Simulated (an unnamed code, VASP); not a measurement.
# Ag2Pt (Ag-Pt-Ag stack, (100) layers) in two plane-wave programs, part 2 of 2

Wanted: the spread between two codes on one cell, functional and k mesh. Of the first pair: The structure shown is the start of the unnamed-code relaxation below; VASP solves that cell, so the two are compared at the walk's first step.

VASP 6.6.1 and the unnamed code.

So far. Step 3 (VASP: single point, LDA, start cell, pair 1): The run ends at a pressure of -0.56 GPa, with forces up to 0.11 eV/Å.

## 6. VASP: single point, LDA, relaxed cell, pair 2

Level of this step: LDA; plane waves and PAW (Ag, Pt) (VASP).

The same cell, functional (in two slightly different forms), mesh and smearing now go to VASP, with its own data sets.

Input file INCAR:

```
SYSTEM = Ag2Pt
PREC = Accurate
ENCUT = 400
EDIFF = 1E-06
NELM = 120
ISMEAR = 0
SIGMA = 0.1
LREAL = .FALSE.
ALGO = Normal
GGA = PW92
NBANDS = 22
LASPH = .TRUE.
LORBIT = 11
LWAVE = .FALSE.
LCHARG = .FALSE.
ISIF = 2
LDIPOL = .TRUE.
IDIPOL = 3
DIPOL = 0.5 0.5 0.236
LVHAR = .TRUE.
GGA_COMPAT = .FALSE.
NELMDL = -8
KPAR = 2
```

Input file POSCAR:

```
Ag2Pt
1.0
    2.6924164123      0.0000000000      0.0000000000
    0.0000000000      2.6924164123      0.0000000000
    0.0000000000      0.0000000000     31.6399998672
Ag Pt
2 1
Direct
    0.0000000000      0.0000000000      0.1706306574
    0.0000000000      0.0000000000      0.3009243382
    0.5000000000      0.5000000000      0.2357774978
```

Input file KPOINTS:

```
Automatic mesh
0
Gamma
10 10 1
0 0 0
```

The projector-augmented-wave data sets are Ag and Pt (LDA family, release 64).

The run is started by

```sh
$ mpirun -np 2 vasp_std
```

Numbers of over 12 decimals in the logs are rounded to 6 here.

What it wrote:

```text
[banner, memory and clock lines left out]
running    2 mpi-ranks, on    1 nodes
[...]
[... a notice as in an earlier step ...]

 LDA part: xc-table for (Slater(with rela. corr.)+PW92), standard interpolation
 POSCAR, INCAR and KPOINTS ok, starting setup
[...]
entering main loop
       N       E                     dE             d eps       ncg     rms          rms(c)
DAV:   1     0.182132092079E+03    0.18213E+03   -0.11145E+04   956   0.928E+02
DAV:   2    -0.648518687160E+01   -0.18862E+03   -0.17866E+03  1290   0.213E+02
DAV:   3    -0.145270858841E+02   -0.80419E+01   -0.78930E+01  1080   0.484E+01
DAV:   4    -0.146289527888E+02   -0.10187E+00   -0.10172E+00  1210   0.576E+00
[...]
DAV:  22    -0.137498845753E+02   -0.14081E-05   -0.29220E-08   720   0.755E-04    0.127E-04
DAV:  23    -0.137498855893E+02   -0.10140E-05   -0.22892E-08   630   0.567E-04    0.106E-04
DAV:  24    -0.137498857039E+02   -0.11452E-06   -0.30198E-09   702   0.296E-04
   1 F= -.13749886E+02 E0= -.13747485E+02  d E =-.480096E-02
```

Parts of OUTCAR (step 6):

```text
  Total       -0.0050733     -0.0050733     -0.0479682      0.0000000      0.0000000      0.0000000
  in kB       -0.0354391     -0.0354391     -0.3350759      0.0000000      0.0000000      0.0000000
  external PRESSURE =      -0.1353180 kB  Pullay stress =       0.0000000 kB

 POSITION                                       TOTAL-FORCE (eV/Angst)
 -----------------------------------------------------------------------------------
      0.00000      0.00000      5.39875         0.000000      0.000000     -0.014965
      0.00000      0.00000      9.52125        -0.000000     -0.000000      0.014965
      1.34621      1.34621      7.46000        -0.000000      0.000000      0.000000
 -----------------------------------------------------------------------------------
    total drift:                                0.000000      0.000000     -0.000026

  FREE ENERGIE OF THE ION-ELECTRON SYSTEM (eV)
  ---------------------------------------------------
  free  energy   TOTEN  =       -13.7498857039 eV

  energy  without entropy=      -13.7450847390  energy(sigma->0) =      -13.74748522

[... 1 part as in an earlier step ...]

[... 2 further parts left out ...]
[key lines of the parts left out:]
E-fermi :  -2.0378
```

The run ends at a pressure of -0.01 GPa, with forces up to 0.015 eV/Å.

## 7. Differences

What differs besides the data sets and the points named for the pairs above, as far as they apply: the data sets hold 56 valence electrons in the unnamed code (on its default PAW (the set named soft_2) files) and 32 in VASP. Total energies have different zeros and are not compared.

The largest component of a force difference here is 15 meV/Å. Where the cell holds vacuum, a pressure given here is an average over it and none of the material.

## 8. The unnamed code: relaxation, LDA

The two programs are compared at the cell with which this relaxation starts, whose forces are those of its first step.

The structure compared here is the start of the unnamed-code relaxation; VASP solves that cell, so the two are compared at the walk's first step.

Input file input.yaml:

```yaml
crystal:
  lattice:
    - [2.6924164123, 0.0, 0.0]
    - [0.0, 2.6924164123, 0.0]
    - [0.0, 0.0, 31.6399998672]
  atoms:
    - { symbol: Ag, position: [0.0, 0.0, 0.1706306574] }
    - { symbol: Pt, position: [0.5, 0.5, 0.2357774978] }
    - { symbol: Ag, position: [0.0, 0.0, 0.3009243382] }
  periodic: [true, true, false]
kpoints:
  mp_grid: { grid: [12, 12, 1] }
hamiltonian:
  xc: lda
scf:
  occupations: { method: methfessel_paxton, width: 0.2 }
output:
  forces: true
  stress: true
  eigenvalues: true
relax:
  adjacent_minimum: "off"
  f_tol: 0.001
  max_steps: 60
  cell: { stress_2d_tol: 0.002 }
```

The run is started by

```sh
$ dft run input.yaml --threads 4 --pin off --max-ram 8192MiB --backend cpu --events-out ev --progress --plain --runs-dir out
```

What it wrote:

```text
[...]
Crystal: 3 atoms, lattice volume = 229.362 Å³
Basis set: ecut = 420 eV, 4549 PW (Γ)
Bands: 34, of which v1, the nominal top of the filled ones, is band 28 counted from 1 (27 counted from 0)
Symmetry: 16 space group operations
[...]
k-points: 28 of 144
[...]
° read free of the cell's end (the report's vacuum.weakly_bound_levels)
--- Relaxed structure (4 steps of the walk, 4 accepted, 1 SCFs on fresh bases) ---
[...]
cell:  # Å, volume = 230.1795 Å³
    - [2.697212, 0, 0.0]
    - [0, 2.697212, 0.0]
    - [0.0, 0.0, 31.6399998672]
  atoms:
    - { symbol: Ag, position: [0, 0, 0.170952] }
    - { symbol: Pt, position: [0.5, 0.5, 0.2357774978] }
    - { symbol: Ag, position: [0, 0, 0.300603] }
[key lines of the parts left out:]
SCF converged after 9 iterations
Free energy (F): -27159.979798 eV
Fermi energy:    -5.094885 eV
P = ½ c Tr σ = -0.0012 N/m
```

Wall time 17 s (4 threads of Arm Neoverse V2, shared host); peak memory 0.64 GiB.

## 9. VASP: single point, LDA, start cell, pair 3

The same cell, functional (in two slightly different forms), mesh and smearing now go to VASP, with its own data sets.

Changes to INCAR since step 6:

```diff
@@ -5,4 +5,4 @@
 NELM = 120
-ISMEAR = 0
-SIGMA = 0.1
+ISMEAR = 1
+SIGMA = 0.2
 LREAL = .FALSE.
```

Input file POSCAR:

```
Ag2Pt
1.0
    2.6924160000      0.0000000000      0.0000000000
    0.0000000000      2.6924160000      0.0000000000
    0.0000000000      0.0000000000     31.6400000000
Ag Pt
2 1
Direct
    0.0000000000      0.0000000000      0.1706306573
    0.0000000000      0.0000000000      0.3009243362
    0.5000000000      0.5000000000      0.2357774968
```

Input file KPOINTS:

```
Automatic mesh
0
Gamma
12 12 1
0 0 0
```

The run is started by

```sh
$ mpirun -np 2 vasp_std
```

What it wrote:

```text
[... set-up lines as in an earlier step ...]
 entering main loop
       N       E                     dE             d eps       ncg     rms          rms(c)
DAV:   1     0.189508117547E+03    0.18951E+03   -0.11098E+04  1256   0.930E+02
DAV:   2    -0.633063250551E+01   -0.19584E+03   -0.18682E+03  1760   0.217E+02
DAV:   3    -0.145450324790E+02   -0.82144E+01   -0.79909E+01  1454   0.491E+01
DAV:   4    -0.146479977005E+02   -0.10297E+00   -0.10266E+00  1606   0.582E+00
[...]
DAV:  22    -0.137584961128E+02   -0.16009E-05   -0.34796E-08   934   0.982E-04    0.129E-04
DAV:  23    -0.137584976941E+02   -0.15813E-05   -0.39961E-08   846   0.439E-04    0.998E-05
DAV:  24    -0.137584980076E+02   -0.31352E-06   -0.56674E-09   910   0.298E-04
   1 F= -.13758498E+02 E0= -.13757980E+02  d E =-.155453E-02
```

From OUTCAR (step 9):

```text
  Total        0.0414573      0.0414573     -0.1807040      0.0000000      0.0000000      0.0000000
  in kB        0.2895947      0.2895947     -1.2622850      0.0000000      0.0000000      0.0000000
  external PRESSURE =      -0.2276985 kB  Pullay stress =       0.0000000 kB

 POSITION                                       TOTAL-FORCE (eV/Angst)
 -----------------------------------------------------------------------------------
      0.00000      0.00000      5.39875        -0.000000     -0.000000      0.017136
      0.00000      0.00000      9.52125         0.000000      0.000000     -0.017136
      1.34621      1.34621      7.46000        -0.000000     -0.000000      0.000000
 -----------------------------------------------------------------------------------
    total drift:                                0.000000      0.000000     -0.000022

  FREE ENERGIE OF THE ION-ELECTRON SYSTEM (eV)
  ---------------------------------------------------
  free  energy   TOTEN  =       -13.7584980076 eV

  energy  without entropy=      -13.7569434733  energy(sigma->0) =      -13.75797983

[... 3 further parts left out ...]
[key lines of the parts left out:]
E-fermi :  -2.1032
```

The run ends at a pressure of -0.02 GPa, with forces up to 0.017 eV/Å.

## 10. Side by side

What differs besides the data sets and the points named for the pairs above, as far as they apply: the data sets hold 56 valence electrons in the unnamed code (on its default PAW (the set named soft_2) files) and 32 in VASP. Total energies have different zeros and are not compared.

The largest component of a force difference here is 15 meV/Å. Where the cell holds vacuum, a pressure given here is an average over it and none of the material.

## 11. Outcome

```yaml
r_m_s_force_difference_single_point_lda_start_cell_pair_1: 7.2 meV/Å
r_m_s_force_difference_single_point_lda_relaxed_cell_pair_2: 7.1 meV/Å
r_m_s_force_difference_single_point_lda_start_cell_pair_3: 7.0 meV/Å
```

The r.m.s. force difference is 7.2 meV/Å (single point, LDA, start cell, pair 1), within the 12 meV/Å picked in this series as the mark of a large difference. The data sets hold unlike numbers of valence electrons (56 in the unnamed code and 32 in VASP), so part of the differences may come from the potentials. 1 further pair of this series is not shown here. Such differences can come from data sets, numerical settings and the points named under the comparisons, not from the functional's error against experiment.

[Lines on the potential files, build, host, timing and source positions are cut from VASP's logs without a mark.]

[Logs are printed without paths, hosts, clocks, repeated set-up lines and the standing remarks that a program may print on its own settings, such as how far it seeks lower states.]

[Hosts, paths, dates, database ids (printed as entryN), source tags and the programs' standing remarks are cut or masked in the printed files.]

[VASP runs that did not converge can be left out without a line of their own.]
